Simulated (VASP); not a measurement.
A run of VASP 6.6.1:

Contents of POSCAR:

```
GaBAs2
1.0
    0.0000000000      2.6317955300     -2.6317955300
   -2.6317955300      2.6317955300      0.0000000000
    2.6317955300      5.2635910500      2.6317955300
Ga B As
1 1 2
Direct
    0.0000000000      0.0000000000      0.0000000000
    0.5000000000      0.5000000000      0.5000000000
    0.6250000000      0.6250000000      0.1250000000
    0.1250000000      0.1250000000      0.6250000000
```

The input INCAR.step1:

```
  ALGO = Fast
  EDIFF = 1E-6
  ENCUT = 520
  GGA = PS
  ISIF = 2
  ISMEAR = 0
  LASPH = True
  LCHARG = True
  LREAL = False
  LWAVE = False
  NBANDS = 21
  NELM = 80
  PREC = Accurate
  SIGMA = 0.02
```

Contents of KPOINTS.step1:

```
k-points
0
Gamma
  8 8 8
```

Contents of INCAR.step2:

```
  ALGO = Fast
  EDIFF = 1E-6
  ENCUT = 520
  GGA = PS
  ICHARG = 11
  ISIF = 2
  ISMEAR = 0
  LASPH = True
  LCHARG = False
  LREAL = False
  LWAVE = False
  NBANDS = 21
  NELM = 80
  PREC = Accurate
  SIGMA = 0.05
```

The input KPOINTS.step2:

```
path GLB1,BZGX,QFP1Z,LP
15
line-mode
reciprocal
 0.0000000000  0.0000000000  0.0000000000  G
 0.0000000000 -0.5000000000  0.0000000000  L

 0.0000000000 -0.5000000000  0.0000000000  L
 0.3750000001 -0.3125000000  0.1875000000  B1

 0.3125000000 -0.3125000000  0.5000000000  B
 0.0000000000  0.0000000000  0.5000000000  Z

 0.0000000000  0.0000000000  0.5000000000  Z
 0.0000000000  0.0000000000  0.0000000000  G

 0.0000000000  0.0000000000  0.0000000000  G
 0.3437500000 -0.3437500000  0.0000000000  X

 0.3437500000 -0.3125000000  0.3437500000  Q
 0.5000000000  0.0000000000  0.5000000000  F

 0.5000000000  0.0000000000  0.5000000000  F
 0.4687499999  0.0000000000  0.6562500000  P1

 0.4687499999  0.0000000000  0.6562500000  P1
 0.0000000000  0.0000000000  0.5000000000  Z

 0.0000000000 -0.5000000000  0.0000000000  L
 0.0000000000 -0.4687499999  0.3437500000  P
```

Potentials or basis: VASP PAW PBE potentials, release 64 (Ga_d, B, As).

Launch:

```console
$ cat potpaw_PBE.64/Ga_d/POTCAR potpaw_PBE.64/B/POTCAR potpaw_PBE.64/As/POTCAR > POTCAR
$ cp INCAR.step1 INCAR
$ cp KPOINTS.step1 KPOINTS
$ mpirun -np 1 vasp_std > vasp.out
$ cp INCAR.step2 INCAR
$ cp KPOINTS.step2 KPOINTS
$ mpirun -np 1 vasp_std > vasp.out
```

Hardware: 1 thread of Intel(R) Xeon(R) Platinum 8488C (Sapphire Rapids), with other jobs on the host.

Q: How long does it take, and how much memory?

A: It took 2.3 min on 1 thread of Intel(R) Xeon(R) Platinum 8488C (Sapphire Rapids), on a shared host, peak memory 0.33 GiB. Counts: scf iterations 10, k points 135.
